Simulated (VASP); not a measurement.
The input files of a VASP run:

### INCAR
```
SYSTEM = AlB2
PREC = Accurate
ENCUT = 300
EDIFF = 1E-6
NELM = 100
ALGO = Normal
LREAL = .FALSE.
LASPH = .TRUE.
ISMEAR = 1
SIGMA = 0.1
GGA = PE
LWAVE = .FALSE.
LCHARG = .FALSE.
ISIF = 3
IBRION = 2
NSW = 40
EDIFFG = -0.01
```

POSCAR:
```
AlB2
1
    1.5050000000    -2.6067360000     0.0000000000
    1.5050000000     2.6067360000     0.0000000000
    0.0000000000     0.0000000000     3.2600000000
Al B
1 2
Direct
  0.0000000000   0.0000000000   0.0000000000
  0.3333330000   0.6666670000   0.5000000000
  0.6666670000   0.3333330000   0.5000000000
```

**KPOINTS**
```
Automatic mesh
0
Gamma
9 9 7
0 0 0
```

POTCAR, in this order: Al B (PBE.64 set). Program: vasp_std.

Output

File standard output:
```
 POSCAR found type information on POSCAR AlB
 POSCAR found :  2 types and       3 ions
 Reading from existing POTCAR
 Reading from existing POTCAR
 LDA part: xc-table for (Slater+PW92), standard interpolation
 POSCAR, INCAR and KPOINTS ok, starting setup
 WAVECAR not read
 entering main loop
       N       E                     dE             d eps       ncg     rms          rms(c)
DAV:   1    -0.649413016685E+01   -0.64941E+01   -0.27776E+03   904   0.528E+02
DAV:   2    -0.186454292630E+02   -0.12151E+02   -0.11709E+02  1128   0.770E+01
DAV:   3    -0.187788661220E+02   -0.13344E+00   -0.13347E+00  1048   0.901E+00
DAV:   4    -0.187789839007E+02   -0.11778E-03   -0.11778E-03  1168   0.252E-01
DAV:   5    -0.187789840400E+02   -0.13930E-06   -0.13922E-06  1080   0.592E-03    0.565E+00
DAV:   6    -0.174372624649E+02    0.13417E+01   -0.28977E+00   864   0.980E+00    0.270E+00
DAV:   7    -0.172373000842E+02    0.19996E+00   -0.10365E+00  1024   0.588E+00    0.929E-01
DAV:   8    -0.172360275482E+02    0.12725E-02   -0.52073E-02   848   0.166E+00    0.362E-01
DAV:   9    -0.172329701842E+02    0.30574E-02   -0.14708E-02   872   0.701E-01    0.583E-02
DAV:  10    -0.172329739465E+02   -0.37624E-05   -0.18379E-04  1040   0.130E-01    0.400E-02
DAV:  11    -0.172329709134E+02    0.30332E-05   -0.24073E-05  1008   0.324E-02    0.279E-03
DAV:  12    -0.172329708202E+02    0.93136E-07   -0.36376E-07   688   0.555E-03
   1 F= -.17232971E+02 E0= -.17232710E+02  d E =-.172330E+02
 curvature:   0.00 expect dE= 0.000E+00 dE for cont linesearch  0.000E+00
 trial: gam= 0.00000 g(F)=  0.434E-41 g(S)=  0.182E-02 ort = 0.000E+00 (trialstep = 0.100E+01)
 search vector abs. value=  0.182E-02
 bond charge predicted
       N       E                     dE             d eps       ncg     rms          rms(c)
DAV:   1    -0.172335517070E+02   -0.58079E-03   -0.13177E-02  1080   0.124E+00    0.786E-02
DAV:   2    -0.172333709151E+02    0.18079E-03   -0.38564E-04   960   0.124E-01    0.382E-02
DAV:   3    -0.172333404733E+02    0.30442E-04   -0.84053E-05   944   0.563E-02    0.163E-02
DAV:   4    -0.172333379263E+02    0.25471E-05   -0.51835E-06   952   0.191E-02    0.204E-03
DAV:   5    -0.172333379124E+02    0.13867E-07   -0.12126E-07   512   0.246E-03
   2 F= -.17233338E+02 E0= -.17232789E+02  d E =-.367092E-03
 trial-energy change:   -0.000367  1 .order   -0.000366   -0.001819    0.001087
 step:   0.6260(harm=  0.6260)  dis= 0.00000  next Energy=   -17.233540 (dE=-0.569E-03)
 bond charge predicted
       N       E                     dE             d eps       ncg     rms          rms(c)
DAV:   1    -0.172335749349E+02   -0.23701E-03   -0.18314E-03  1072   0.462E-01    0.297E-02
DAV:   2    -0.172335485987E+02    0.26336E-04   -0.55119E-05   952   0.468E-02    0.144E-02
DAV:   3    -0.172335433082E+02    0.52905E-05   -0.12561E-05   936   0.216E-02    0.603E-03
DAV:   4    -0.172335421102E+02    0.11980E-05   -0.72203E-07   544   0.721E-03    0.635E-04
DAV:   5    -0.172335420876E+02    0.22622E-07   -0.25588E-08   440   0.143E-03
   3 F= -.17233542E+02 E0= -.17233086E+02  d E =-.571267E-03
 curvature:  -0.31 expect dE=-0.145E-05 dE for cont linesearch -0.606E-08
 trial: gam= 0.00581 g(F)=  0.369E-42 g(S)=  0.463E-05 ort =-0.594E-05 (trialstep = 0.925E+00)
 search vector abs. value=  0.463E-05
 reached required accuracy - stopping structural energy minimisation
```

OUTCAR:
```
------------------------ aborting loop because EDIFF is reached ----------------------------------------
  FORCE on cell =-STRESS in cart. coord.  units (eV):
  Direction    XX          YY          ZZ          XY          YZ          ZX
  --------------------------------------------------------------------------------------
  Total        0.0006170      0.0006170     -0.0169522     -0.0000000      0.0000000      0.0000000
  in kB        0.0388335      0.0388335     -1.0668868     -0.0000000      0.0000000      0.0000000
  external PRESSURE =      -0.3297399 kB  Pullay stress =       0.0000000 kB
  volume of cell :       25.46
      direct lattice vectors                 reciprocal lattice vectors
     1.501396931 -2.600495305 -0.000000000     0.333023193 -0.192271064 -0.000000000
     1.501396931  2.600495305  0.000000000     0.333023193  0.192271064 -0.000000000
     0.000000000  0.000000000  3.260146386    -0.000000000 -0.000000000  0.306734693
 POSITION                                       TOTAL-FORCE (eV/Angst)
 -----------------------------------------------------------------------------------
      0.00000     -0.00000      0.00000        -0.000000     -0.000000      0.000000
      1.50140      0.86683      1.63007        -0.000000     -0.000000      0.000000
      1.50140     -0.86683      1.63007         0.000000      0.000000     -0.000000
 -----------------------------------------------------------------------------------
    total drift:                                0.000000     -0.000000      0.000000
  FREE ENERGIE OF THE ION-ELECTRON SYSTEM (eV)
  ---------------------------------------------------
  free  energy   TOTEN  =       -17.2335420876 eV

  energy  without entropy=      -17.2321750613  energy(sigma->0) =      -17.23308641

 reached required accuracy - stopping structural energy minimisation
```
(Selected blocks of OUTCAR.)

Q: The run ends quietly. Is anything wrong with it?

A: The cause: ENCUT is too low for a cell relaxation, so Pulay stress biases the volume. The run ends without an error. Against the sound run, the energy per atom (σ→0) increases by 0.010 eV/atom; the pressure decreases by 0.03 GPa; the volume falls by 1.0 %. To mend it, set ENCUT = 520.

The mended run (PBE GGA, plane waves, VASP's PBE PAW potentials (set 64)) converges, and its OSZICAR ends with
```
   3 F= -.17264034E+02 E0= -.17263631E+02  d E =-.456725E-03
```

The compound is AlB2 in the AlB2 type structure. The electron count is odd and the run is not spin-polarised, which forces a metal.
